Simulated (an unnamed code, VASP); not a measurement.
# ReOs2 (Os-Re-Os stack, (111) layers): VASP beside the unnamed code, part 2 of 2

Wanted: the spread between two codes on one cell, functional and k mesh. The cell is taken from a series of runs on this material, whose earlier steps may have relaxed, scaled, displaced or heated it; both programs get it as it stands.

VASP 6.6.1 and the unnamed code.

So far: Starting point; VASP: zone-centre phonons, PBE.

**3. The unnamed code: zone-centre phonons, PBE**

Level of this step: the unnamed code beside VASP: Kohn-Sham DFT, plane waves, PBE (unnamed code).

The unnamed code runs on its PAW soft_1 files.

The same cell, functional, mesh and smearing now go to the unnamed code, which takes its cutoff from its data sets.

input.yaml reads:

```yaml
crystal:
  lattice:
    - [2.7030567495, -2.8376e-06, 0.0]
    - [-1.3515259173, 2.3409172317, 0.0]
    - [0.0, 0.0, 32.7808944788]
  atoms:
    - { symbol: Os, position: [0.0, 0.0, 0.1699866576] }
    - { symbol: Re, position: [0.3333333333, 0.6666666667, 0.2362725338] }
    - { symbol: Os, position: [0.6666666667, 0.3333333333, 0.3025584101] }
  periodic: [true, true, false]
kpoints:
  mp_grid: { grid: [9, 9, 1] }
hamiltonian:
  xc: pbe
  pseudopotentials: { kind: paw, paw: { folder: soft_1 } }
scf:
  occupations: { method: methfessel_paxton, width: 0.2 }
output:
  eigenvalues: true
phonons:
  method: dfpt
  qmesh: [3, 3, 1]
  temperatures: { t_max: 1000, t_step: 50 }
  qpath:
    path:
      - [0.0, 0.0, 0.0]
      - [0.5, 0.0, 0.0]
      - [0.33333333, 0.33333333, 0.0]
      - [0.0, 0.0, 0.0]
    npoints: 10
  electrical_resistivity:
    mesh: [18, 18, 1]
    temperatures: [20.0, 50.0, 77.0, 100.0, 150.0, 200.0, 300.0, 400.0, 600.0, 800.0]
```

Command:

```
$ dft run input.yaml --threads 4 --pin off --max-ram 20480MiB --backend cpu --events-out ev --progress --plain --runs-dir out
```

Numbers of over 12 decimals in the logs are rounded to 6 here.

The log of the run:

```text
Warning: crystal.symmetry: narrowed to the stabiliser of the run's FFT grids — unitary ops 12 → 6. A phonons.method: dfpt run fills in the rows of the dynamical matrix that it does not solve by its symmetry operations, which is exact only for operations that map its FFT grids onto themselves: filled in by any other, the frequencies could depend on the order in which like atoms are typed, or, by more than the grids' own error, on where the crystal sits among the grids' points. Excluded: 6 operations. The run can therefore solve more perturbations, solve them on more k-points, or both, and cost more. [rest of the remark cut]
Engine: dft, aarch64-unknown-linux-gnu
Pseudopotentials: kind: paw
Pseudopotential: Os, paw, valence charge 16, recommended cutoff 420 eV (normal), soft_1/Os.paw
Pseudopotential: Re, paw, valence charge 15, recommended cutoff 420 eV (normal), soft_1/Re.paw
Functional definition: PBE
  parameter kappa = 0.804
  parameter beta = 0.066725
  exchange = pbe_x(kappa = kappa, mu = beta*pi^2/3)
  correlation = pbe_c(beta = beta)
Crystal: 3 atoms, lattice volume = 207.425 Å³
Basis set: ecut = 420 eV, 4123 PW (Γ), exchange–correlation on 40×40×450 points (8 copies of the dense FFT grid, shifted against one another)
Bands: 29, of which v1, the nominal top of the filled ones, is band 24 counted from 1 (23 counted from 0)
Symmetry: 12 space group operations
k-points: 12 of 81 (irreducible under 6 space group operations, time reversal used)
Non-local potential: Os, projectors of the file, l = 0: 3, l = 1: 2, l = 2: 2, l = 3: 1
Non-local potential: Re, projectors of the file, l = 0: 3, l = 1: 2, l = 2: 2, l = 3: 1
PAW form: soft (Blöchl's): semilocal exchange-correlation on the pseudo side does not see the compensation charge
PAW one-centre angular grid: Os, 590 points (default); XC on 64 Gauss nodes
PAW one-centre angular grid: Re, 590 points (default); XC on 64 Gauss nodes
Initial density: superposition of atomic densities (neutral atoms: chi_scale 0, normalization atom)
Initial wavefunctions: pseudopotential atomic-orbital guess
Functional: x = pbe(κ = 0.804, μ = 0.219515), c = pbe(β = 0.066725)
SCF iter   1: F=—  HF=-33640.057317 eV  |F-HF|=—  |Δ(HF+E_count)|=         —  Δρ=2.87e-2  dr2=5.49e0  ethr=3.10e-3  ⟨swp⟩=15.3  Hψ=6410  notcnv=0  defer=1
automatic band count: the SCF goes on with 34 bands, as 29 were too few: they end inside the smearing window of the response
preconditioner: auto → LDOS  [metal: Δε(μ)=0.093 eV  Ē_g=8.809 eV  σ=0.200 eV  W_gap=0.36  n_scr=22 (ndim 8)  ℏωp=12.4 eV  f_vac=0.733  D(μ)=3.74/eV (n_scr^D=18)  β→1.0]
SCF iter   2: F=—  HF=-33639.565255 eV  |F-HF|=—  |Δ(HF+E_count)|=   4.92e-1  S|Δr|=    0.00e0  Δρ=2.16e-2  dr2=1.97e0  ethr=3.10e-3  ⟨swp⟩=4.6  Hψ=1278  notcnv=0  defer=38
SCF iter   3: F=—  HF=-33639.097915 eV  |F-HF|=—  |Δ(HF+E_count)|=   4.67e-1  S|Δr|=    0.00e0  Δρ=3.71e-3  dr2=8.59e-2  ethr=3.10e-3  ⟨swp⟩=3.9  Hψ=1055  notcnv=0  defer=38
[...]
° read free of the cell's end (the report's vacuum.weakly_bound_levels)
--- Phonons (Γ-DFPT): 6 representative perturbations + reference (Σ response iterations 38) ---
  ASR residual: 6.043e-5 → 0.000e0 eV/Å²; symmetrization residual: 4.438e-7 eV/Å²
  The last average, over the group as it would stand without the narrowing to the FFT grids, took up to 1.979e-7 eV/Å² of the zone centre's force constants
  ASR residual per site (eV/Å²): 5.94e-5 6.04e-5 5.95e-5
  Γ frequencies (cm⁻¹): 0.00 0.00 0.00 81.38 81.38 121.17 121.17 148.81 200.54
--- Phonons (arbitrary-q DFPT): 3 irreducible q on the 3×3×1 mesh ---
  q = [0.0000, 0.0000, 0.0000] (star 1, of the zone-centre solve; hermiticity 3.09e-8, symmetrization 1.20e-8, taken by the last average 1.07e-8): -0.00 0.00 0.00 81.38 81.38 121.17 121.17 148.81 200.54
  q = [0.0000, 0.3333, 0.0000] (star 6, 9 solved perturbations in 621 linear systems a pass and spin channel, the states on 81 of 81 k-point pairs; hermiticity 2.01e-8, symmetrization 6.88e-9, taken by the last average 8.37e-9): 103.27 110.81 118.30 131.10 135.95 158.67 168.93 170.92 196.16
  q = [0.3333, 0.3333, 0.0000] (star 2, 6 solved perturbations in 300 linear systems a pass and spin channel, the states on 81 of 81 k-point pairs; hermiticity 1.01e-8, symmetrization 4.15e-9, taken by the last average 8.55e-9): 131.46 149.28 149.28 164.99 164.99 175.51 183.03 187.23 187.23
  sum rule: each row above includes the acoustic sum rule's correction from the zone centre's row sums; it moved no ω² by more than (0.30 cm⁻¹)²
  mesh force constants: q→R imaginary residual 0.00e0; ASR residual 6.043e-5 → 0.000e0 eV/Å²; symmetrization residual 1.776e-14 eV/Å²
  interpolated dispersion: 31 rows × 9 modes
  density of states and harmonic sums: on the 27×27×1 q-mesh, interpolated from the force constants of a 3×3×1 supercell (no non-analytic term)
  largest difference from the sums on the solved wave vectors: F 8.08e-2 eV, S 1.09e-4 and C_V 2.84e-5 eV/K
  zero-point energy: 0.080024 eV/cell   skipped modes (ω ≤ 0): 3   left out of the sums: 4.57e-4 of the cell's modes: C_V's classical limit lies that fraction below 3 k_B per atom; for a crystal, a wire or a layer, F and S can be off by more, and a phonons.interpolated_qmesh denser along its periods is the remedy for the sampling
--- Electrical resistivity: potentials and phonons of a 3×3×1 supercell ---
[...]
at the Fermi level of each mesh (of a tensor half of its trace):
           mesh   spin    states/(eV spin)  plasma energy (eV)         λ      λ_tr    ħω_log (meV)
        18×18×1                     1.1758              4.2526    0.4795    0.4670          15.929
          9×9×1                     0.9761              3.7343    0.3869    0.3993          16.205
  resistivity on the deck's mesh, µΩ·cm:
     T (K)       trace/2  mesh converged            xx            yy            zz    lowest order   relaxation time
     20.00     2.6157e-2              no     2.6157e-2     2.6157e-2      0.0000e0       6.3787e-2         3.6364e-2
     50.00      1.2757e0              no      1.2757e0      1.2757e0      0.0000e0        2.0034e0          1.3654e0
     77.00      4.0995e0              no      4.0995e0      4.0995e0      0.0000e0        5.3674e0          4.3325e0
    100.00      6.8455e0              no      6.8455e0      6.8455e0      0.0000e0        8.3722e0          7.1985e0
    150.00      1.2552e1              no      1.2552e1      1.2552e1      0.0000e0        1.4603e1          1.3134e1
    200.00      1.7796e1              no      1.7796e1      1.7796e1      0.0000e0        2.0532e1          1.8592e1
    300.00      2.8021e1              no      2.8021e1      2.8021e1      0.0000e0        3.2299e1          2.9220e1
    400.00      3.8356e1              no      3.8356e1      3.8356e1      0.0000e0        4.4399e1          3.9936e1
    600.00      5.9712e1              no      5.9712e1      5.9712e1      0.0000e0        6.9466e1          6.1968e1
    800.00      8.1490e1              no      8.1490e1      8.1490e1      0.0000e0        9.5136e1          8.4307e1
  sheet resistance at 20 K: 0.07979 Ω
  mean free path at 20 K (of a tensor half of its trace): 11440 nm by what each carries, 7789 by the Fermi surface alone
  Hall coefficient in a weak field at 20 K (along the normal): 1.135e-9 m³/C (as a tensor it moves by 29.5 % between the two finest meshes); by each state's relaxation time: 1.698e-9 m³/C; by a constant relaxation time: 3.925e-10 m³/C
  sheet resistance at 50 K: 3.892 Ω
  mean free path at 50 K (of a tensor half of its trace): 250 nm by what each carries, 160 by the Fermi surface alone
  Hall coefficient in a weak field at 50 K (along the normal): 1.003e-9 m³/C (as a tensor it moves by 9.6 % between the two finest meshes); by each state's relaxation time: 9.779e-10 m³/C; by a constant relaxation time: 3.895e-10 m³/C
  sheet resistance at 77 K: 12.51 Ω
  mean free path at 77 K (of a tensor half of its trace): 76.5 nm by what each carries, 49.7 by the Fermi surface alone
  Hall coefficient in a weak field at 77 K (along the normal): 1.113e-9 m³/C (as a tensor it moves by 8.7 % between the two finest meshes); by each state's relaxation time: 9.941e-10 m³/C; by a constant relaxation time: 3.932e-10 m³/C
  sheet resistance at 100 K: 20.88 Ω
  mean free path at 100 K (of a tensor half of its trace): 44.7 nm by what each carries, 29.8 by the Fermi surface alone
  Hall coefficient in a weak field at 100 K (along the normal): 1.141e-9 m³/C (as a tensor it moves by 8.1 % between the two finest meshes); by each state's relaxation time: 9.880e-10 m³/C; by a constant relaxation time: 3.950e-10 m³/C
  sheet resistance at 150 K: 38.29 Ω
  mean free path at 150 K (of a tensor half of its trace): 23.7 nm by what each carries, 16.2 by the Fermi surface alone
  Hall coefficient in a weak field at 150 K (along the normal): 1.150e-9 m³/C (as a tensor it moves by 7.1 % between the two finest meshes); by each state's relaxation time: 9.759e-10 m³/C; by a constant relaxation time: 3.980e-10 m³/C
  sheet resistance at 200 K: 54.29 Ω
  mean free path at 200 K (of a tensor half of its trace): 16.6 nm by what each carries, 11.4 by the Fermi surface alone
  Hall coefficient in a weak field at 200 K (along the normal): 1.161e-9 m³/C (as a tensor it moves by 7.4 % between the two finest meshes); by each state's relaxation time: 9.808e-10 m³/C; by a constant relaxation time: 4.003e-10 m³/C
  sheet resistance at 300 K: 85.48 Ω
  mean free path at 300 K (of a tensor half of its trace): 10.5 nm by what each carries, 7.27 by the Fermi surface alone
  Hall coefficient in a weak field at 300 K (along the normal): 1.178e-9 m³/C (as a tensor it moves by 7.7 % between the two finest meshes); by each state's relaxation time: 9.905e-10 m³/C; by a constant relaxation time: 4.028e-10 m³/C
  sheet resistance at 400 K: 117.0 Ω
  mean free path at 400 K (of a tensor half of its trace): 7.71 nm by what each carries, 5.31 by the Fermi surface alone
  Hall coefficient in a weak field at 400 K (along the normal): 1.193e-9 m³/C (as a tensor it moves by 7.8 % between the two finest meshes); by each state's relaxation time: 9.997e-10 m³/C; by a constant relaxation time: 4.042e-10 m³/C
  sheet resistance at 600 K: 182.2 Ω
  mean free path at 600 K (of a tensor half of its trace): 4.97 nm by what each carries, 3.41 by the Fermi surface alone
  Hall coefficient in a weak field at 600 K (along the normal): 1.214e-9 m³/C (as a tensor it moves by 7.9 % between the two finest meshes); by each state's relaxation time: 1.012e-9 m³/C; by a constant relaxation time: 4.075e-10 m³/C
  sheet resistance at 800 K: 248.6 Ω
  mean free path at 800 K (of a tensor half of its trace): 3.64 nm by what each carries, 2.50 by the Fermi surface alone
  Hall coefficient in a weak field at 800 K (along the normal): 1.229e-9 m³/C (as a tensor it moves by 8.3 % between the two finest meshes); by each state's relaxation time: 1.020e-9 m³/C; by a constant relaxation time: 4.122e-10 m³/C
  the resistivity times a path that all electrons share, by the Fermi surface of the deck's mesh alone (half of the trace): 2.037e-15 Ω·m²
  not converged in the mesh (λ; λ_tr; the resistivity at 20 K by 17.94 %; the resistivity at 50 K by 2.25 %; the resistivity at 77 K by 2.67 %; the resistivity at 100 K by 3.03 %; the resistivity at 150 K by 4.92 %; the resistivity at 200 K by 7.56 %; the resistivity at 300 K by 11.45 %; the resistivity at 400 K by 13.93 %; the resistivity at 600 K by 15.93 %; the resistivity at 800 K by 16.15 %): between neighbourin [...]
  vibrations of 9 cells: unjudged by the run; compare a larger repeat
  the changes of the potential over all sites missed a rigid shift's by 0.18 % (the site terms' by 0.02 %)
  at the force constants' own smearing the fine mesh and the k-points of their solves give squared frequencies that differ by 13.4 % of the larger at the most, at (0.3333, 0.3333, 0)
```

Elapsed: 4.5 min, on 4 threads of Arm Neoverse V2, shared host; peak memory 2.5 GiB.

**4. Differences**

Known differences besides the potentials themselves: the unnamed code cuts the interaction across the vacuum, VASP repeats the sheet without a dipole correction; VASP's run holds the zone centre alone; the data sets hold 47 valence electrons in the unnamed code (on its PAW soft_1 files) and 23 in VASP; the cutoff is 420 eV in the unnamed code and 600 eV in VASP. Total energies have different zeros and are not compared.

Compared:

| quantity | unnamed code | VASP | difference |
| --- | --- | --- | --- |
| optical mode 1 to 2 (cm⁻¹) | 81.4 | 80.8 | +0.69 % |
| optical mode 3 to 4 (cm⁻¹) | 121.2 | 120.7 | +0.41 % |
| optical mode 5 (cm⁻¹) | 148.8 | 149.1 | -0.18 % |
| optical mode 6 (cm⁻¹) | 200.5 | 199.6 | +0.48 % |

Modes are paired by rising frequency, not by their patterns, so a pair may set unlike modes beside each other; they are those without the splitting of longitudinal modes. Where the cell holds vacuum, a pressure given here is an average over it and none of the material.

**5. What came out**

```json
{
 "r.m.s. difference of the optical zone-centre modes, each program's sorted by frequency (zone-centre phonons, PBE)": "0.59 cm⁻¹",
 "difference in optical mode 1 to 2 (zone-centre phonons, PBE)": "+0.7 %"
}
```

The r.m.s. difference of the optical zone-centre modes, each program's sorted by frequency is 0.59 cm⁻¹ (zone-centre phonons, PBE). The data sets hold unlike numbers of valence electrons (47 in the unnamed code and 23 in VASP), so part of the differences may come from the potentials. Among the rows given in per cent, the largest difference of the zone-centre phonons, PBE pair is in optical mode 1 to 2, +0.7 %. How closely two codes agree says nothing of how well the functional describes the real material.

[Lines on the potential files, build, host, timing and source positions are cut from VASP's logs without a mark.]

[Logs are printed without paths, hosts, clocks, repeated set-up lines and the standing remarks that a program may print on its own settings, such as how far it seeks lower states.]

[Hosts, paths, dates, database ids (printed as entryN), source tags and the programs' standing remarks are cut or masked in the printed files.]

[VASP runs that did not converge can be left out without a line of their own.]
